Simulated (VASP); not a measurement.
# Mn in VASP: single point with PBE

Aim: the single point of Mn with PBE.

Program: VASP 6.6.1. These are calculated values, not measurements. Logs are shortened: lines on timing, memory, paths and dates and some standing lists are left out, and cuts for length are marked.

## Step 1: The cell of the first run

The cell holds a slab with vacuum, 1 atom: a = 2.651 Å, b = 2.651 Å, c = 14.000 Å, α = 90.00°, β = 90.00°, γ = 90.00°.

## Step 2: Single point, PBE, collinear spin, ferromagnetic start

INCAR

```
PREC     = Accurate       # precision mode
ENCUT    = 520            # plane-wave cutoff, eV
EDIFF    = 1E-6           # SCF threshold, eV
ISMEAR   = -1             # smearing method
SIGMA    = 0.05           # smearing width, eV
LREAL    = F              # projectors in reciprocal space
LASPH    = T              # aspherical terms in the spheres
NELM     = 150            # most SCF steps
ALGO     = Normal         # electronic algorithm
ISIF     = 2              # what is computed and relaxed
LWAVE    = F              # write WAVECAR
LCHARG   = F              # write CHGCAR
ISPIN    = 2              # spin polarisation
MAGMOM   = 1.05           # initial moments
LORBIT   = 11             # projections on sites
LMAXMIX  = 4              # l up to which the mixer works
GGA      = PE             # functional
NBANDS   = 16             # bands
```

KPOINTS

```
regular mesh
0
Gamma
  9 9 1
```

POSCAR

```
Mn
1.0
    2.6513125200      0.0000000000      0.0000000000
    0.0000000000      2.6513125200      0.0000000000
    0.0000000000      0.0000000000     14.0000000000
Mn
1
Direct
    0.0000000000      0.0000000000      0.5000000000
```

Potentials or basis: VASP PAW PBE potentials, release 64 (Mn_pv).

Run with:

```console
> cat potpaw_PBE.64/Mn_pv/POTCAR > POTCAR
> mpirun -np 1 vasp_std > vasp.out
```

OUTCAR:

```text
PREC = Accurate
   ENCUT = 520
   EDIFF = 1E-6
   ISMEAR = -1
   LREAL = F
   LASPH = T
   NELM = 150
   ISIF = 2
   ISPIN = 2
   LORBIT = 11
   GGA = PE

 ion  position               nearest neighbor table
   1  0.000  0.000  0.500-

  LATTYP: Found a simple tetragonal cell.
 ALAT       =     2.6513125200
 C/A-ratio  =     5.2804035339

  Lattice vectors:

 A1 = (   2.6513125200,   0.0000000000,   0.0000000000)
 A2 = (   0.0000000000,   2.6513125200,   0.0000000000)
 A3 = (   0.0000000000,   0.0000000000,  14.0000000000)

Analysis of symmetry for initial positions (statically):
=====================================================================
 Subroutine PRICEL returns:
 Original cell was already a primitive cell.

 Routine SETGRP: Setting up the symmetry group for a
 simple tetragonal supercell.

 Subroutine GETGRP returns: Found 16 space group operations
 (whereof 16 operations were pure point group operations)
 out of a pool of 16 trial point group operations.

The static configuration has the point symmetry D_4h.

Analysis of symmetry for dynamics (positions and initial velocities):
=====================================================================
 Subroutine PRICEL returns:
 Original cell was already a primitive cell.

 Routine SETGRP: Setting up the symmetry group for a
 simple tetragonal supercell.

 Subroutine GETGRP returns: Found 16 space group operations
 (whereof 16 operations were pure point group operations)
 out of a pool of 16 trial point group operations.

The dynamic configuration has the point symmetry D_4h.

Analysis of structural, dynamic, and magnetic symmetry:
=====================================================================
 Subroutine PRICEL returns:
 Original cell was already a primitive cell.

 Routine SETGRP: Setting up the symmetry group for a
 simple tetragonal supercell.

 Subroutine GETGRP returns: Found 16 space group operations
 (whereof 16 operations were pure point group operations)
 out of a pool of 16 trial point group operations.

The overall configuration has the point symmetry D_4h.

 Subroutine INISYM returns: Found 16 space group operations
 (whereof 16 operations are pure point group operations),
 and found     1 'primitive' translations

----------------------------------------------------------------------------------------

                                     Primitive cell

  volume of cell :      98.4124

  direct lattice vectors                    reciprocal lattice vectors
     2.651312520  0.000000000  0.000000000     0.377171681  0.000000000  0.000000000
     0.000000000  2.651312520  0.000000000     0.000000000  0.377171681  0.000000000
     0.000000000  0.000000000 14.000000000     0.000000000  0.000000000  0.071428571

  length of vectors
     2.651312520  2.651312520 14.000000000     0.377171681  0.377171681  0.071428571

  position of ions in fractional coordinates (direct lattice)
     0.000000000  0.000000000  0.500000000

  ion indices of the primitive-cell ions
   primitive index   ion index
                 1           1

----------------------------------------------------------------------------------------

 KPOINTS: regular mesh

Automatic generation of k-mesh.
 Grid dimensions read from file:
 generate k-points for:    9    9    1

 Generating k-lattice:

  Cartesian coordinates                     Fractional coordinates (reciprocal lattice)
     0.041907965  0.000000000  0.000000000     0.111111111  0.000000000  0.000000000
     0.000000000  0.041907965  0.000000000     0.000000000  0.111111111  0.000000000
     0.000000000  0.000000000  0.071428571     0.000000000  0.000000000  1.000000000

  Length of vectors
     0.041907965  0.041907965  0.071428571

  Shift w.r.t. Gamma in fractional coordinates (k-lattice)
     0.000000000  0.000000000  0.000000000

 Subroutine IBZKPT returns following result:
 ===========================================

 Found     15 irreducible k-points:

 Following reciprocal coordinates:
            Coordinates               Weight
  0.000000  0.000000  0.000000      1.000000
  0.111111  0.000000  0.000000      4.000000
  0.222222  0.000000  0.000000      4.000000
  0.333333  0.000000  0.000000      4.000000
  0.444444  0.000000  0.000000      4.000000
  0.111111  0.111111  0.000000      4.000000
  0.222222  0.111111  0.000000      8.000000
  0.333333  0.111111  0.000000      8.000000
  0.444444  0.111111  0.000000      8.000000
  0.222222  0.222222  0.000000      4.000000
  0.333333  0.222222  0.000000      8.000000
  0.444444  0.222222  0.000000      8.000000
  0.333333  0.333333  0.000000      4.000000
  0.444444  0.333333  0.000000      8.000000
  0.444444  0.444444  0.000000      4.000000
   k-points           NKPTS =     15   k-points in BZ     NKDIM =     15   number of bands    NBANDS=     16
   number of dos      NEDOS =    301   number of ions     NIONS =      1
   total plane-waves  NPLWV =  43200
   dimension x,y,z NGX =    20 NGY =   20 NGZ =  108
   dimension x,y,z NGXF=    40 NGYF=   40 NGZF=  216
   ions per type =               1
   NGX,Y,Z   is equivalent  to a cutoff of  12.54, 12.54, 12.82 a.u.
   NGXF,Y,Z  is equivalent  to a cutoff of  25.08, 25.08, 25.65 a.u.
 SYSTEM =  unknown system
   PREC   = accura    normal or accurate (medium, high low for compatibility)
   ISTART =      0    job   : 0-new  1-cont  2-samecut
   ICHARG =      2    charge: 1-file 2-atom 10-const
   ISPIN  =      2    spin polarized calculation?
   LNONCOLLINEAR =      F non collinear calculations
   LSORBIT =      F    spin-orbit coupling
   LASPH  =      T    aspherical Exc in radial PAW
   ENCUT  =  520.0 eV  38.22 Ry    6.18 a.u.   4.93  4.93 26.03*2*pi/ulx,y,z
   NELM   =    150;   NELMIN=  2; NELMDL= -5     # of ELM steps
   EDIFF  = 0.1E-05   stopping-criterion for ELM
   LREAL  =      F    real-space projection
   EDIFFG = 0.1E-04   stopping-criterion for IOM
   NSW    =      0    number of steps for IOM
   IBRION =     -1    ionic relax: 0-MD 1-quasi-New 2-CG
   NFREE  =      0    steps in history (QN), initial steepest desc. (CG)
   ISIF   =      2    stress and relaxation
   ISYM   =      2    0-nonsym 1-usesym 2-fastsym
   POTIM  = 0.5000    time-step for ionic-motion
   TEBEG  =    0.0;   TEEND  =   0.0 temperature during run
   PSTRESS=    0.0 pullay stress
   NELECT =      13.0000    total number of electrons
   NUPDOWN=      -1.0000    fix difference up-down
   EMIN   =  10.00;   EMAX   =-10.00  energy-range for DOS
   EFERMI =   0.00;   METHOD = LEGACY
   ISMEAR =    -1;   SIGMA  =   0.05  broadening in eV -4-tet -1-fermi 0-gaus
   EFERMI_NEDOS =   21; number of points for ismear=-14 and -15
   IALGO  =     38    algorithm
   IMIX   =      4    mixing-type and parameters
     AMIX     =   0.40;   BMIX     =  1.00
     AMIX_MAG =   1.60;   BMIX_MAG =  1.00
  volume/ion in A,a.u.               =      98.41       664.12
  Fermi-wavevector in a.u.,A,eV,Ry     =   0.833757  1.575572  9.458092  0.695150
  Thomas-Fermi vector in A             =   1.947034
   LORBIT       =     11    0 simple, 1 ext, 2 COOP (PROOUT), +10 PAW based schemes
   GGA     = PE    functional components
   LHFCALC =     F    Hartree Fock is set to
   AEXX    =    0.0000 exact exchange contribution
   IVDW    =     0    specifies the selected vdW correction
   LEPSILON=     F    determine dielectric tensor
   LRPA    =     F    only Hartree local field effects (RPA)
 spin polarized calculation
  energy-cutoff  :      520.00
  volume of cell :       98.41
 maximum number of plane-waves:      2665
 NGX is ok and might be reduce to    20
   NGX =  9   NGY =  9   NGZ = 53

 number of electron      12.9999996 magnetization       0.1386947

 number of electron      12.9999995 magnetization      -0.9194419

 Free energy of the ion-electron system (eV)
  ---------------------------------------------------
  ext. energy  EPLUGINS =         0.00000000
  ---------------------------------------------------
  free energy    TOTEN  =        -5.57372253 eV

  energy without entropy =       -5.54923931  energy(sigma->0) =       -5.56148092

 E-fermi :  -2.4806     XC(G=0):  -3.1523

 val. band max:       -2.5027586222   @ k =   0.4444   0.2222   0.0000
 cond. band min:      -2.4601826314   @ k =   0.3333   0.0000   0.0000
 fundamental gap:      0.0425759908
 Fermi energy:        -2.4806273682

 spin component 1

 k-point     1 :       0.0000    0.0000    0.0000
  band No.  band energies     occupation
      1     -49.5583      1.00000
      2     -49.4646      1.00000
      3     -49.4646      1.00000
      4      -6.7388      1.00000
      5      -3.9961      1.00000
      6      -3.8007      1.00000
[... 8 lines left out ...]
     15       6.6154      0.00000
     16      11.2193      0.00000
[... 248 lines left out ...]
 k-point    15 :       0.4444    0.4444    0.0000
  band No.  band energies     occupation
      1     -49.6475      1.00000
      2     -49.6470      1.00000
      3     -49.5193      1.00000
      4      -4.2500      1.00000
      5      -2.7196      0.99167
      6      -2.1385      0.00107
[... 8 lines left out ...]
     15       9.9610      0.00000
     16      10.5296      0.00000
 Fermi energy:        -2.4806273682

 spin component 2

 k-point     1 :       0.0000    0.0000    0.0000
  band No.  band energies     occupation
      1     -50.4763      1.00000
      2     -50.4763      1.00000
      3     -50.4658      1.00000
      4      -6.8872      1.00000
      5      -4.4545      1.00000
      6      -2.9495      0.99992
[... 8 lines left out ...]
     15       6.7036      0.00000
     16      11.1378      0.00000
[... 248 lines left out ...]
 k-point    15 :       0.4444    0.4444    0.0000
  band No.  band energies     occupation
      1     -50.6508      1.00000
      2     -50.6504      1.00000
      3     -50.4266      1.00000
      4      -4.7907      1.00000
      5      -4.1137      1.00000
      6      -4.0778      1.00000
[... 8 lines left out ...]
     15       9.9230      0.00000
     16      10.2380      0.00000

------------------------ aborting loop because EDIFF is reached ----------------------------------------

  FORCE on cell =-STRESS in cart. coord.  units (eV):
  Direction    XX          YY          ZZ          XY          YZ          ZX
  --------------------------------------------------------------------------------------
  -------------------------------------------------------------------------------------
  Total       -2.9896091     -2.9896091      0.0160750      0.0000000      0.0000000     -0.0000000
  in kB      -48.6715425    -48.6715425      0.2617050      0.0000000      0.0000000     -0.0000000
  external PRESSURE =     -32.3604600 kB  Pullay stress =       0.0000000 kB

 VOLUME and BASIS-vectors are now :
 -----------------------------------------------------------------------------
  energy-cutoff  :      520.00
  volume of cell :       98.41
      direct lattice vectors                 reciprocal lattice vectors
     2.651312520  0.000000000  0.000000000     0.377171681  0.000000000  0.000000000
     0.000000000  2.651312520  0.000000000     0.000000000  0.377171681  0.000000000
     0.000000000  0.000000000 14.000000000     0.000000000  0.000000000  0.071428571

 POSITION                                       TOTAL-FORCE (eV/Angst)
 -----------------------------------------------------------------------------------
      0.00000      0.00000      7.00000         0.000000      0.000000      0.000000
 -----------------------------------------------------------------------------------
    total drift:                                0.000000      0.000000      0.000000

  FREE ENERGIE OF THE ION-ELECTRON SYSTEM (eV)
  ---------------------------------------------------
  free  energy   TOTEN  =        -5.5737225257 eV

  energy  without entropy=       -5.5492393139  energy(sigma->0) =       -5.56148092

 total charge

# of ion       s       p       d       tot
------------------------------------------
    1        0.326   6.098   5.025  11.448

 magnetization (x)

# of ion       s       p       d       tot
------------------------------------------
    1        0.014  -0.000  -0.921  -0.907
```

It took 2.5 min on 1 thread of Intel Xeon Platinum 8175M at 2.50GHz (Skylake/Cascade Lake), shared host; peak memory 0.24 GiB.

What came out:

```
Free energy                                           : -5.5737 eV
Net moment                                            : -0.92 μB per cell
Site moments                                          : Mn -0.91 μB
Valence electrons inside the program's atomic spheres : Mn 11.45
```
